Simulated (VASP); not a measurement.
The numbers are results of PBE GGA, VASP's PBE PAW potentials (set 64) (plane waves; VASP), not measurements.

Input for VASP

**POSCAR**
```
ZrC
1.0
  0.0000000000   2.3229144684   2.3229144684
  2.3229144684   0.0000000000   2.3229144684
  2.3229144684   2.3229144684   0.0000000000
Zr C
1 1
direct
  0.0000000000   0.0000000000   0.0000000000
  0.5000000000   0.5000000000   0.5000000000
```

### INCAR
```
! general
SYSTEM  = ZrC
PREC    = Accurate
ENCUT   = 600
LREAL   = .False.
LASPH   = .True.

! electronic loop
EDIFF   = 1E-7
NELM    = 100
ALGO    = Normal
LMAXMIX = 4

! smearing
ISMEAR  = 1
SIGMA   = 0.1

! functional
GGA     = PE

! ions
IBRION  = 2
NSW     = 40
ISIF    = 3
EDIFFG  = -0.01
PSTRESS = 100

! output
LWAVE   = .False.
LCHARG  = .False.
```

File KPOINTS:
```
K-points
0
Gamma
  12 12 12
0 0 0
```

POTCAR, in this order: Zr_sv C (PBE.64 set). Program: vasp_std.

Problem. Predict the energy per atom (σ→0) and band gap (on the k-mesh).

Solution. 
```yaml
energy per atom (σ→0): -9.714 eV/atom
band gap (on the k-mesh): none (metal, semimetal or under 0.01 eV)
```

**OSZICAR**
```
...
DAV:   8    -0.194328450403E+02    0.42063E-02   -0.12732E-01  1864   0.343E+00    0.152E+00
DAV:   9    -0.194285446778E+02    0.43004E-02   -0.30485E-02  2128   0.117E+00    0.472E-01
DAV:  10    -0.194288201216E+02   -0.27544E-03   -0.20145E-03  1984   0.579E-01    0.366E-01
DAV:  11    -0.194286632791E+02    0.15684E-03   -0.59958E-04  1952   0.203E-01    0.169E-02
DAV:  12    -0.194286613408E+02    0.19383E-05   -0.10130E-05  2516   0.369E-02    0.106E-02
DAV:  13    -0.194286609927E+02    0.34813E-06   -0.23876E-07  1736   0.523E-03    0.122E-03
DAV:  14    -0.194286610031E+02   -0.10368E-07   -0.26005E-08  1052   0.138E-03
   1 F= -.17864004E+02 E0= -.17863845E+02  d E =-.178640E+02
```

The compound is ZrC in the rock salt structure. It was relaxed first under an external pressure of 10 GPa. With PSTRESS set, F and E0 in the last line of OSZICAR include the pressure–volume term; the energy per atom above leaves it out.
